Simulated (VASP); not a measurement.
Data:

```yaml
crystal:
  lattice:
    - [0.00000, 3.21079, 3.21079]
    - [3.21079, 0.00000, 3.21079]
    - [3.21079, 3.21079, 0.00000]
  atoms:
    - { symbol: Hg, position: [0.00000, 0.00000, 0.00000] }
    - { symbol: Se, position: [0.25000, 0.25000, 0.25000] }
```

These are vdW-DF2, VASP's PBE PAW potentials (set 64) (plane waves; VASP) values and carry that method's errors. Numerical set-up: 520 eV cut-off, 10×10×10 Γ-centred mesh, first-order Methfessel-Paxton smearing of 0.10 eV, potentials Hg Se.

**Question.** Give the stress tensor in GPa (positive for a compressed cell).

**Answer.** 
```
1.09  0.00  0.00
0.00  1.09  0.00
0.00  0.00  1.09
```
The pressure is its mean diagonal, 1.09 GPa.

The compound is HgSe in the zinc blende structure. This cell is one point of a volume scan, at 0.97 of the reference volume.
